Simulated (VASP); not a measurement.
A 63-atom supercell of MgO (rock salt) holds N on the O site with a neighbouring Mg vacancy in charge state +1. It is relaxed twice, once without spin polarisation (moment 0, equal occupations for both spins) and once spin-polarised with the total moment held at 2 μB. In both runs the smearing leaves some defect levels partly filled, so neither is a pure spin state with whole occupations. Open-shell states of zero moment and higher moments were not tried. The numbers are results of PBE GGA, VASP's PBE PAW potentials (set 64) (plane waves; VASP), not measurements. Run with PREC = Normal, LREAL = Auto, ISYM = 0, NELECT = 252.0, EDIFF = 1E-5, 400 eV cut-off, 1×1×1 Γ-centred mesh, Gaussian smearing of 0.050 eV, potentials Mg O N.

The cell is charged, with a uniform compensating background. The supercell is sampled at Γ alone, which is coarse: total energies, pressure and levels can be off, energies of defects by several tenths of an eV.

Problem. Which of these two states lies lower, and by how much?

Solution. The state with 2 μB lies lower, by 0.52 eV.

The cell is a supercell with a defect, built from MgO (rock salt).
